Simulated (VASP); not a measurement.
# HfTe (Pm-3m) in VASP: further runs

One crystal, HfTe, is run at these levels: PBE; tasks: single point, relaxation of cell and atoms.

Everything below comes from runs of VASP 6.6.1. Logs are shortened: lines on timing, memory, paths and dates and some standing lists are left out, and cuts for length are marked.

### 1 The structure

Symmetry: Pm-3m, No. 221, cubic system. The conventional cell has a = 3.538 Å, b = 3.538 Å, c = 3.538 Å, α = 90.00°, β = 90.00°, γ = 90.00°. Around Hf (site symmetry m-3m) lie 8 Te at 3.06 Å. Around Te (site symmetry m-3m) lie 8 Hf at 3.06 Å.

The cell was built by a generator and needn't be a form met in nature.

### 2 Single point, PBE

INCAR reads:

```
PREC = Accurate
ENCUT = 520
EDIFF = 1E-7
ISMEAR = 0
SIGMA = 0.1
LREAL = False
LASPH = True
NELM = 100
ALGO = Normal
ISIF = 2
LWAVE = False
LCHARG = True
GGA = PE
LELF = True
LVHAR = True
NBANDS = 15
```

KPOINTS reads:

```
regular mesh
0
Gamma
  6 6 6
```

POSCAR reads:

```
HfTe
1.0
    3.5382059489      0.0000000000      0.0000000000
    0.0000000000      3.5382059489      0.0000000000
    0.0000000000      0.0000000000      3.5382059489
Hf Te
1 1
Direct
    0.5000000000      0.5000000000      0.5000000000
    0.0000000000      0.0000000000      0.0000000000
```

Potentials or basis: VASP PAW PBE potentials, release 64 (Hf_pv, Te).

On the command line:

```console
$ cat potpaw_PBE.64/Hf_pv/POTCAR potpaw_PBE.64/Te/POTCAR > POTCAR
$ mpirun -np 1 vasp_std > vasp.out
```

OUTCAR:

```text
PREC = Accurate
   ENCUT = 520
   EDIFF = 1E-7
   ISMEAR = 0
   LREAL = False
   LASPH = True
   NELM = 100
   ISIF = 2
   GGA = PE

 ion  position               nearest neighbor table
   1  0.500  0.500  0.500-   2 3.06   2 3.06   2 3.06   2 3.06   2 3.06   2 3.06   2 3.06   2 3.06

   2  0.000  0.000  0.000-   1 3.06   1 3.06   1 3.06   1 3.06   1 3.06   1 3.06   1 3.06   1 3.06

  LATTYP: Found a simple cubic cell.
 ALAT       =     3.5382059489

  Lattice vectors:

 A1 = (   3.5382059489,   0.0000000000,   0.0000000000)
 A2 = (   0.0000000000,   3.5382059489,   0.0000000000)
 A3 = (   0.0000000000,   0.0000000000,   3.5382059489)

Analysis of symmetry for initial positions (statically):
=====================================================================
 Subroutine PRICEL returns:
 Original cell was already a primitive cell.

 Routine SETGRP: Setting up the symmetry group for a
 simple cubic supercell.

 Subroutine GETGRP returns: Found 48 space group operations
 (whereof 48 operations were pure point group operations)
 out of a pool of 48 trial point group operations.

The static configuration has the point symmetry O_h .

Analysis of symmetry for dynamics (positions and initial velocities):
=====================================================================
 Subroutine PRICEL returns:
 Original cell was already a primitive cell.

 Routine SETGRP: Setting up the symmetry group for a
 simple cubic supercell.

 Subroutine GETGRP returns: Found 48 space group operations
 (whereof 48 operations were pure point group operations)
 out of a pool of 48 trial point group operations.

The dynamic configuration has the point symmetry O_h .

 Subroutine INISYM returns: Found 48 space group operations
 (whereof 48 operations are pure point group operations),
 and found     1 'primitive' translations

----------------------------------------------------------------------------------------

                                     Primitive cell

  volume of cell :      44.2945

  direct lattice vectors                    reciprocal lattice vectors
     3.538205949  0.000000000  0.000000000     0.282629110  0.000000000  0.000000000
     0.000000000  3.538205949  0.000000000     0.000000000  0.282629110  0.000000000
     0.000000000  0.000000000  3.538205949     0.000000000  0.000000000  0.282629110

  length of vectors
     3.538205949  3.538205949  3.538205949     0.282629110  0.282629110  0.282629110

  position of ions in fractional coordinates (direct lattice)
     0.500000000  0.500000000  0.500000000
     0.000000000  0.000000000  0.000000000

  ion indices of the primitive-cell ions
   primitive index   ion index
                 1           1
                 2           2

----------------------------------------------------------------------------------------

 KPOINTS: regular mesh

Automatic generation of k-mesh.
 Grid dimensions read from file:
 generate k-points for:    6    6    6

 Generating k-lattice:

  Cartesian coordinates                     Fractional coordinates (reciprocal lattice)
     0.047104852  0.000000000  0.000000000     0.166666667  0.000000000  0.000000000
     0.000000000  0.047104852  0.000000000     0.000000000  0.166666667  0.000000000
     0.000000000  0.000000000  0.047104852     0.000000000  0.000000000  0.166666667

  Length of vectors
     0.047104852  0.047104852  0.047104852

  Shift w.r.t. Gamma in fractional coordinates (k-lattice)
     0.000000000  0.000000000  0.000000000

 Subroutine IBZKPT returns following result:
 ===========================================

 Found     20 irreducible k-points:

 Following reciprocal coordinates:
            Coordinates               Weight
  0.000000  0.000000  0.000000      1.000000
  0.166667  0.000000  0.000000      6.000000
  0.333333  0.000000  0.000000      6.000000
  0.500000  0.000000  0.000000      3.000000
  0.166667  0.166667  0.000000     12.000000
  0.333333  0.166667  0.000000     24.000000
[... 12 lines left out ...]
  0.500000  0.500000  0.333333      6.000000
  0.500000  0.500000  0.500000      1.000000
   k-points           NKPTS =     20   k-points in BZ     NKDIM =     20   number of bands    NBANDS=     15
   number of dos      NEDOS =    301   number of ions     NIONS =      2
   total plane-waves  NPLWV =  21952
   dimension x,y,z NGX =    28 NGY =   28 NGZ =   28
   dimension x,y,z NGXF=    56 NGYF=   56 NGZF=   56
   ions per type =               1   1
   NGX,Y,Z   is equivalent  to a cutoff of  13.16, 13.16, 13.16 a.u.
   NGXF,Y,Z  is equivalent  to a cutoff of  26.31, 26.31, 26.31 a.u.
 SYSTEM =  unknown system
   PREC   = accura    normal or accurate (medium, high low for compatibility)
   ISTART =      0    job   : 0-new  1-cont  2-samecut
   ICHARG =      2    charge: 1-file 2-atom 10-const
   ISPIN  =      1    spin polarized calculation?
   LNONCOLLINEAR =      F non collinear calculations
   LSORBIT =      F    spin-orbit coupling
   LASPH  =      T    aspherical Exc in radial PAW
   ENCUT  =  520.0 eV  38.22 Ry    6.18 a.u.   6.58  6.58  6.58*2*pi/ulx,y,z
   NELM   =    100;   NELMIN=  2; NELMDL= -5     # of ELM steps
   EDIFF  = 0.1E-06   stopping-criterion for ELM
   LREAL  =      F    real-space projection
   EDIFFG = 0.1E-05   stopping-criterion for IOM
   NSW    =      0    number of steps for IOM
   IBRION =     -1    ionic relax: 0-MD 1-quasi-New 2-CG
   NFREE  =      0    steps in history (QN), initial steepest desc. (CG)
   ISIF   =      2    stress and relaxation
   ISYM   =      2    0-nonsym 1-usesym 2-fastsym
   POTIM  = 0.5000    time-step for ionic-motion
   TEBEG  =    0.0;   TEEND  =   0.0 temperature during run
   PSTRESS=    0.0 pullay stress
   NELECT =      16.0000    total number of electrons
   NUPDOWN=      -1.0000    fix difference up-down
   EMIN   =  10.00;   EMAX   =-10.00  energy-range for DOS
   EFERMI =   0.00;   METHOD = LEGACY
   ISMEAR =     0;   SIGMA  =   0.10  broadening in eV -4-tet -1-fermi 0-gaus
   EFERMI_NEDOS =   21; number of points for ismear=-14 and -15
   IALGO  =     38    algorithm
   IMIX   =      4    mixing-type and parameters
     AMIX     =   0.40;   BMIX     =  1.00
     AMIX_MAG =   1.60;   BMIX_MAG =  1.00
  volume/ion in A,a.u.               =      22.15       149.46
  Fermi-wavevector in a.u.,A,eV,Ry     =   1.165910  2.203251 18.495029  1.359346
  Thomas-Fermi vector in A             =   2.302430
   LORBIT       =      0    0 simple, 1 ext, 2 COOP (PROOUT), +10 PAW based schemes
   GGA     = PE    functional components
   LHFCALC =     F    Hartree Fock is set to
   AEXX    =    0.0000 exact exchange contribution
   IVDW    =     0    specifies the selected vdW correction
   LEPSILON=     F    determine dielectric tensor
   LRPA    =     F    only Hartree local field effects (RPA)
 non-spin polarized calculation
 Gauss-broadening in eV      SIGMA  =   0.10
  energy-cutoff  :      520.00
  volume of cell :       44.29
 maximum number of plane-waves:      1222
 NGX is ok and might be reduce to    28
   NGX = 13   NGY = 13   NGZ = 13

 number of electron      16.0000002 magnetization

 Free energy of the ion-electron system (eV)
  ---------------------------------------------------
  ext. energy  EPLUGINS =         0.00000000
  ---------------------------------------------------
  free energy    TOTEN  =       -14.12319598 eV

  energy without entropy =      -14.11731479  energy(sigma->0) =      -14.12025538

 E-fermi :   8.7689     XC(G=0): -11.2721

 val. band max:        8.7401961135   @ k =   0.1667   0.1667   0.1667
 cond. band min:       8.8085876583   @ k =   0.3333   0.3333   0.3333
 fundamental gap:      0.0683915447
 Fermi energy:         8.7689004913

 k-point     1 :       0.0000    0.0000    0.0000
  band No.  band energies     occupation
      1     -22.5620      2.00000
      2     -22.5620      2.00000
      3     -22.5620      2.00000
      4      -5.4085      2.00000
      5       6.7531      2.00000
      6       6.7531      2.00000
      7       7.2520      2.00000
      8       7.2520      2.00000
      9       7.2520      2.00000
     10      10.3003      0.00000
     11      11.1081      0.00000
     12      11.1081      0.00000
     13      11.1081      0.00000
     14      17.2333      0.00000
     15      17.2333      0.00000

 k-point     2 :       0.1667    0.0000    0.0000
  band No.  band energies     occupation
      1     -22.6022      2.00000
      2     -22.5579      2.00000
      3     -22.5579      2.00000
      4      -5.0989      2.00000
      5       4.5257      2.00000
      6       6.9361      2.00000
      7       6.9613      2.00000
      8       6.9613      2.00000
      9       8.3052      2.00000
     10      11.1657      0.00000
     11      11.5885      0.00000
     12      11.5885      0.00000
     13      11.9807      0.00000
     14      15.7302      0.00000
     15      18.0495      0.00000

 k-point     3 :       0.3333    0.0000    0.0000
  band No.  band energies     occupation
      1     -22.6815      2.00000
      2     -22.5499      2.00000
      3     -22.5499      2.00000
      4      -4.3155      2.00000
      5       2.0380      2.00000
      6       6.4726      2.00000
      7       6.4726      2.00000
      8       7.3735      2.00000
      9      10.1828      0.00000
     10      11.2864      0.00000
     11      12.8125      0.00000
     12      12.8125      0.00000
     13      13.5618      0.00000
     14      13.8583      0.00000
     15      17.3604      0.00000
[... 271 lines left out ...]
 k-point    19 :       0.5000    0.5000    0.3333
  band No.  band energies     occupation
      1     -22.6785      2.00000
      2     -22.6785      2.00000
      3     -22.6385      2.00000
      4      -2.2569      2.00000
      5       2.8595      2.00000
      6       2.8595      2.00000
      7       3.8605      2.00000
      8       8.5430      1.99860
      9      10.0914      0.00000
     10      10.0914      0.00000
     11      12.9467      0.00000
     12      13.0768      0.00000
     13      14.3670      0.00000
     14      15.3405      0.00000
     15      15.3405      0.00000

 k-point    20 :       0.5000    0.5000    0.5000
  band No.  band energies     occupation
      1     -22.6728      2.00000
      2     -22.6728      2.00000
      3     -22.6728      2.00000
      4      -1.7669      2.00000
      5       2.7196      2.00000
      6       2.7196      2.00000
      7       2.7196      2.00000
      8      10.4398      0.00000
      9      10.4398      0.00000
     10      10.4398      0.00000
     11      12.9843      0.00000
     12      12.9843      0.00000
     13      13.4489      0.00000
     14      14.7456      0.00000
     15      14.7456      0.00000

------------------------ aborting loop because EDIFF is reached ----------------------------------------

  FORCE on cell =-STRESS in cart. coord.  units (eV):
  Direction    XX          YY          ZZ          XY          YZ          ZX
  --------------------------------------------------------------------------------------
  -------------------------------------------------------------------------------------
  Total       -0.0129299     -0.0129299     -0.0129299      0.0000000      0.0000000      0.0000000
  in kB       -0.4676889     -0.4676889     -0.4676889      0.0000000      0.0000000      0.0000000
  external PRESSURE =      -0.4676889 kB  Pullay stress =       0.0000000 kB

 VOLUME and BASIS-vectors are now :
 -----------------------------------------------------------------------------
  energy-cutoff  :      520.00
  volume of cell :       44.29
      direct lattice vectors                 reciprocal lattice vectors
     3.538205949  0.000000000  0.000000000     0.282629110  0.000000000  0.000000000
     0.000000000  3.538205949  0.000000000     0.000000000  0.282629110  0.000000000
     0.000000000  0.000000000  3.538205949     0.000000000  0.000000000  0.282629110

 POSITION                                       TOTAL-FORCE (eV/Angst)
 -----------------------------------------------------------------------------------
      1.76910      1.76910      1.76910         0.000000      0.000000      0.000000
      0.00000      0.00000      0.00000         0.000000      0.000000      0.000000
 -----------------------------------------------------------------------------------
    total drift:                                0.000000      0.000000      0.000000

  FREE ENERGIE OF THE ION-ELECTRON SYSTEM (eV)
  ---------------------------------------------------
  free  energy   TOTEN  =       -14.1231959769 eV

  energy  without entropy=      -14.1173147922  energy(sigma->0) =      -14.12025538
```

Wall time 15 s (1 thread of Intel Xeon 6975P-C (Granite Rapids), shared host); peak memory 0.16 GiB.

What came out:

| Quantity | Value |
| --- | --- |
| Free energy | -14.1232 eV |
| Pressure | 0.0 GPa |
| Band gap on the k mesh | none (metal or under the smearing width) |

Levels at points of the mesh, in eV from the Fermi level:
| k point | band 6 | band 7 | band 8 | band 9 | band 10 | band 11 |
| --- | --- | --- | --- | --- | --- | --- |
| (0.00, 0.00, 0.00) | -2.02 | -1.52 | -1.52 | -1.52 | 1.53 | 2.34 |
| (0.50, 0.00, 0.00) | -2.51 | -2.51 | -1.12 | 2.58 | 3.54 | 4.30 |
| (0.50, 0.50, 0.00) | -5.46 | -2.75 | 0.11 | 0.59 | 0.59 | 1.81 |
| (0.50, 0.50, 0.50) | -6.05 | -6.05 | 1.67 | 1.67 | 1.67 | 4.22 |

### 3 Relaxation of cell and atoms, PBE

INCAR reads:

```
SYSTEM = HfTe
PREC = Accurate ; ENCUT = 600
EDIFF = 1E-7 ; ISMEAR = 0
SIGMA = 0.1 ; LREAL = .False.
LASPH = .True. ; NELM = 80
ALGO = Normal ; ISIF = 3
LWAVE = .False. ; LCHARG = .False.
GGA = PE ; IBRION = 2
NSW = 90 ; EDIFFG = -0.04
```

KPOINTS reads:

```
regular mesh
0
Gamma
  6 6 6
  0 0 0
```

POSCAR is that of step 2.

Potentials or basis: VASP PAW PBE potentials, release 64 (Hf_pv, Te).

On the command line:

```console
$ cat potpaw_PBE.64/Hf_pv/POTCAR potpaw_PBE.64/Te/POTCAR > POTCAR
$ mpirun -np 1 vasp_std > vasp.out
```

It took 10 s on 1 thread of Intel Xeon 6975P-C (Granite Rapids), shared host; peak memory 0.16 GiB.

The run converged. Its results:

```yaml
Free_energy: -14.1235 eV
Pressure_after_relaxing: 0.0 GPa
Band_gap_on_the_k_mesh: none (metal or under the smearing width)
```

Final structure:
```xyz
2
Lattice="3.5382 0.0000 0.0000 0.0000 3.5382 0.0000 0.0000 0.0000 3.5382" Properties=species:S:1:pos:R:3 pbc="T T T"
Hf    1.7691    1.7691    1.7691
Te    0.0000    0.0000    0.0000
```

Levels at points of the mesh, in eV from the Fermi level:
| k point | band 6 | band 7 | band 8 | band 9 | band 10 | band 11 |
| --- | --- | --- | --- | --- | --- | --- |
| (0.00, 0.00, 0.00) | -2.02 | -1.52 | -1.52 | -1.52 | 1.53 | 2.34 |
| (0.50, 0.00, 0.00) | -2.51 | -2.51 | -1.12 | 2.58 | 3.54 | 4.30 |
| (0.50, 0.50, 0.00) | -5.46 | -2.75 | 0.11 | 0.59 | 0.59 | 1.81 |
| (0.50, 0.50, 0.50) | -6.05 | -6.05 | 1.67 | 1.67 | 1.67 | 4.22 |

Caveat: the relaxation stopped at its first step, so nothing moved.
